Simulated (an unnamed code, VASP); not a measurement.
# BN (4H polytype (invented)) in two plane-wave programs

One calculation is typed for both programs; each brings its own data sets. How far apart do they land? The cell is generated by rule, not measured, and may not be a known phase. The cell is taken from a series of runs on this material, whose earlier steps may have relaxed, scaled, displaced or heated it; both programs get it as it stands.

Method: plane waves, with VASP 6.6.1 beside it; r2SCAN, in the unnamed code.

### 1. Starting point

The structure is hexagonal, space group P6_3mc (No. 186). The conventional cell has a = 2.547 Å, b = 2.547 Å, c = 8.373 Å, α = 90.00°, β = 90.00°, γ = 120.00°. B has 4 N at 1.56 to 1.58 Å nearest. Nearest to B lie 4 N at 1.56 Å. Nearest to N lie 4 B at 1.56 to 1.58 Å. N has 4 B at 1.56 Å nearest. Farther neighbours and most contacts between anions are not listed.

### 2. VASP: single point, r2SCAN

A single point takes one fixed geometry, so differences don't come from the geometry; what else differs is listed under the comparison.

Lines of VASP's logs that name or quote its potential files are left out.

The input, INCAR:

```
SYSTEM = BN
PREC = Accurate
ENCUT = 580
EDIFF = 1E-06
NELM = 120
ISMEAR = 0
SIGMA = 0.01
LREAL = .FALSE.
ALGO = Normal
METAGGA = R2SCAN
LASPH = .TRUE.
NBANDS = 24
LORBIT = 11
LWAVE = .FALSE.
LCHARG = .FALSE.
ISIF = 2
GGA_COMPAT = .FALSE.
EFERMI = MIDGAP
LMIXTAU = .TRUE.
KPAR = 2
```

The input, POSCAR:

```
BN
1.0
    2.5472981616      0.0000000000      0.0000000000
   -1.2736490808      2.2060249190      0.0000000000
    0.0000000000      0.0000000000      8.3731968416
B N
4 4
Direct
    0.6666666666      0.3333333332      0.9996852277
    0.9999999999      0.9999999999      0.2503872675
    0.3333333332      0.6666666666      0.4996852277
    0.9999999999      0.9999999999      0.7503872675
    0.6666666666      0.3333333332      0.1879353776
    0.9999999999      0.9999999999      0.4369921274
    0.3333333332      0.6666666666      0.6879353776
    0.9999999999      0.9999999999      0.9369921274
```

The input, KPOINTS:

```
Automatic mesh
0
Gamma
9 9 4
0 0 0
```

Potentials, in the order of the species: B and N (PBE family, release 64).

Run with:

```
$ mpirun -np 2 vasp_std
```

Numbers of over 12 decimals in the logs are rounded to 6 here.

The log of the run:

```text
[banner, memory and clock lines left out]
running    2 mpi-ranks, on    1 nodes
 distrk:  each k-point on    1 cores,    2 groups
 distr:  one band on    1 cores,    1 groups

 POSCAR found type information on POSCAR B N
 POSCAR found :  2 types and       8 ions
|                                                                             |
|               ----> ADVICE to this user running VASP <----                  |
|                                                                             |
|     You enforced a specific xc type in the INCAR file but a different       |
|     [... a line on the potential file left out ...]
|     I HOPE YOU KNOW WHAT YOU ARE DOING!                                     |
|                                                                             |

 LDA part: xc-table for (None), standard interpolation
 POSCAR, INCAR and KPOINTS ok, starting setup
 FFT: planning ... GRIDC
 FFT: planning ... GRID_SOFT
 FFT: planning ... GRID
 WAVECAR not read
 entering main loop
       N       E                     dE             d eps       ncg     rms          rms(c)
DAV:   1     0.109963882014E+03    0.10996E+03   -0.18277E+04  1728   0.145E+03
DAV:   2    -0.831092054748E+02   -0.19307E+03   -0.18191E+03  2328   0.330E+02
DAV:   3    -0.895896577312E+02   -0.64805E+01   -0.64482E+01  2296   0.580E+01
DAV:   4    -0.896349449100E+02   -0.45287E-01   -0.45258E-01  2288   0.511E+00
DAV:   5    -0.896354382705E+02   -0.49336E-03   -0.49328E-03  2280   0.501E-01    0.133E+01
DAV:   6    -0.811650437379E+02    0.84704E+01   -0.77085E+00  2176   0.170E+01    0.731E+00
DAV:   7    -0.766646572236E+02    0.45004E+01   -0.12524E+00  2264   0.882E+00    0.366E+00
DAV:   8    -0.788064997204E+02   -0.21418E+01   -0.18305E+00  1992   0.101E+01    0.210E+00
DAV:   9    -0.760146772218E+02    0.27918E+01   -0.65237E-01  1816   0.719E+00    0.325E-01
DAV:  10    -0.765477789304E+02   -0.53310E+00   -0.19553E-01  1888   0.378E+00    0.144E-01
DAV:  11    -0.766098584002E+02   -0.62079E-01   -0.19395E-02  2176   0.121E+00    0.260E-01
DAV:  12    -0.766151211561E+02   -0.52628E-02   -0.86206E-04  2168   0.267E-01    0.216E-01
DAV:  13    -0.766282971467E+02   -0.13176E-01   -0.51251E-03  1928   0.577E-01    0.103E-01
DAV:  14    -0.766296183958E+02   -0.13212E-02   -0.79544E-04  2208   0.260E-01    0.415E-02
DAV:  15    -0.766295952588E+02    0.23137E-04   -0.49500E-05  2184   0.507E-02    0.293E-02
DAV:  16    -0.766296144466E+02   -0.19188E-04   -0.16445E-05  2200   0.322E-02    0.175E-02
DAV:  17    -0.766295653259E+02    0.49121E-04   -0.35578E-05  2224   0.366E-02    0.376E-03
DAV:  18    -0.766296283394E+02   -0.63013E-04   -0.78891E-06  1984   0.246E-02    0.217E-03
DAV:  19    -0.766296200937E+02    0.82457E-05   -0.12762E-06  1328   0.957E-03    0.365E-04
DAV:  20    -0.766296228999E+02   -0.28062E-05   -0.18632E-07  1144   0.358E-03    0.590E-04
DAV:  21    -0.766296228266E+02    0.73348E-07   -0.16502E-08  1104   0.132E-03
   1 F= -.76629623E+02 E0= -.76629623E+02  d E =0.000000E+00
```

OUTCAR, selected parts (step 2):

```text
ion  position               nearest neighbor table
   1  0.667  0.333  1.000-   8 1.56   8 1.56   8 1.56   5 1.58
   2  1.000  1.000  0.250-   5 1.56   5 1.56   5 1.56   6 1.56
   3  0.333  0.667  0.500-   6 1.56   6 1.56   6 1.56   7 1.58
   4  1.000  1.000  0.750-   7 1.56   7 1.56   7 1.56   8 1.56
   5  0.667  0.333  0.188-   2 1.56   2 1.56   2 1.56   1 1.58
   6  1.000  1.000  0.437-   3 1.56   3 1.56   3 1.56   2 1.56
   7  0.333  0.667  0.688-   4 1.56   4 1.56   4 1.56   3 1.58
   8  1.000  1.000  0.937-   1 1.56   1 1.56   1 1.56   4 1.56

  LATTYP: Found a hexagonal cell.
 ALAT       =     2.5472981616
 C/A-ratio  =     3.2870894220

 Subroutine GETGRP returns: Found 12 space group operations
 (whereof  6 operations were pure point group operations)

The static configuration has the point symmetry C_3v.
 The point group associated with its full space group is C_6v.

 Found     36 irreducible k-points:

   k-points           NKPTS =     36   k-points in BZ     NKDIM =     36   number of bands    NBANDS=     24

   dimension x,y,z NGX =    20 NGY =   20 NGZ =   70
   dimension x,y,z NGXF=    40 NGYF=   40 NGZF=  140

   ENCUT  =  580.0 eV  42.63 Ry    6.53 a.u.   5.00  5.00 16.44*2*pi/ulx,y,z

   NELECT =      32.0000    total number of electrons

 k-points in reciprocal lattice and weights: Automatic mesh
   0.00000000  0.00000000  0.00000000       0.003
   0.11111111 -0.00000000  0.00000000       0.019
   0.22222222 -0.00000000  0.00000000       0.019
   0.33333333  0.00000000  0.00000000       0.019
   0.44444444 -0.00000000  0.00000000       0.019
   0.11111111  0.11111111  0.00000000       0.019
   0.22222222  0.11111111  0.00000000       0.037
   0.33333333  0.11111111  0.00000000       0.037
   0.44444444  0.11111111  0.00000000       0.019
[...]
0.33333333  0.22222222  0.50000000       0.037
   0.33333333  0.33333333  0.50000000       0.006

 average (electrostatic) potential at core
       1 -25.9397       2 -25.8924       3 -25.9397       4 -25.8924       5 -63.1933
       6 -63.2594       7 -63.1933       8 -63.2594

 E-fermi :  10.4609

 k-point     1 :       0.0000    0.0000    0.0000
  band No.  band energies     occupation
    ...
     12       6.2282      2.00000
     13       6.2282      2.00000
     14       7.2385      2.00000
     15       7.3702      2.00000
     16       7.3702      2.00000
     17      16.6871      0.00000
     18      16.6871      0.00000
     19      16.8429      0.00000
     20      17.4148      0.00000
     21      17.8469      0.00000
    ...

 k-point     2 :       0.1111   -0.0000    0.0000
  band No.  band energies     occupation
    ...
     12       5.7294      2.00000
     13       5.7970      2.00000
     14       6.3482      2.00000
     15       6.9655      2.00000
     16       7.1086      2.00000
     17      16.3256      0.00000
     18      17.0906      0.00000
     19      17.1722      0.00000
     20      17.3282      0.00000
     21      17.8099      0.00000
    ...

 k-point     3 :       0.2222   -0.0000    0.0000
  band No.  band energies     occupation
    ...
     12       4.1306      2.00000
     13       4.8452      2.00000
     14       4.8965      2.00000
     15       6.2174      2.00000
     16       6.4355      2.00000
     17      15.3891      0.00000
     18      16.1290      0.00000
     19      16.6186      0.00000
     20      18.1044      0.00000
     21      18.1381      0.00000
    ...

  Total        0.4459187      0.4459187      0.4372144      0.0000000      0.0000000      0.0000000
  in kB       15.1839501     15.1839501     14.8875605      0.0000000      0.0000000      0.0000000
  external PRESSURE =      15.0851535 kB  Pullay stress =       0.0000000 kB

  energy-cutoff  :      580.00
  volume of cell :       47.05
      direct lattice vectors                 reciprocal lattice vectors
     2.547298162  0.000000000  0.000000000     0.392572811  0.226652018  0.000000000
    -1.273649081  2.206024919  0.000000000     0.000000000  0.453304036  0.000000000
     0.000000000  0.000000000  8.373196842     0.000000000  0.000000000  0.119428698

 POSITION                                       TOTAL-FORCE (eV/Angst)
 -----------------------------------------------------------------------------------
      1.27365      0.73534      8.37056         0.000000     -0.000000      0.004024
      1.27365      2.20602      2.09654         0.000000     -0.000000      0.001135
     -0.00000      1.47068      4.18396         0.000000      0.000000      0.004024
      1.27365      2.20602      6.28314        -0.000000     -0.000000      0.001135
      1.27365      0.73534      1.57362         0.000000      0.000000     -0.003039
      1.27365      2.20602      3.65902        -0.000000      0.000000     -0.002121
     -0.00000      1.47068      5.76022        -0.000000     -0.000000     -0.003039
      1.27365      2.20602      7.84562        -0.000000      0.000000     -0.002121
 -----------------------------------------------------------------------------------
    total drift:                                0.000001      0.000001      0.001197

  FREE ENERGIE OF THE ION-ELECTRON SYSTEM (eV)
  ---------------------------------------------------
  free  energy   TOTEN  =       -76.6296228266 eV

  energy  without entropy=      -76.6296228266  energy(sigma->0) =      -76.62962283

 total charge
# of ion       s       p       d       tot
------------------------------------------
    1        0.681   1.340   0.000   2.020
    2        0.683   1.345   0.000   2.028
    3        0.681   1.340   0.000   2.020
    4        0.683   1.345   0.000   2.028
    5        1.227   2.793   0.000   4.020
    6        1.227   2.796   0.000   4.023
    7        1.227   2.793   0.000   4.020
    8        1.227   2.796   0.000   4.023
--------------------------------------------------
tot          7.635  16.546   0.000  24.181

[... 3 further parts left out ...]
```

The run ends at a pressure of 1.51 GPa, with forces up to 0.0040 eV/Å.

[end of part 1 of 2]

[Lines on the potential files, build, host, timing and source positions are cut from VASP's logs without a mark.]

[Logs are printed without paths, hosts, clocks, repeated set-up lines and the standing remarks that a program may print on its own settings, such as how far it seeks lower states.]

[Hosts, paths, dates, database ids (printed as entryN), source tags and the programs' standing remarks are cut or masked in the printed files.]

[VASP runs that did not converge can be left out without a line of their own.]
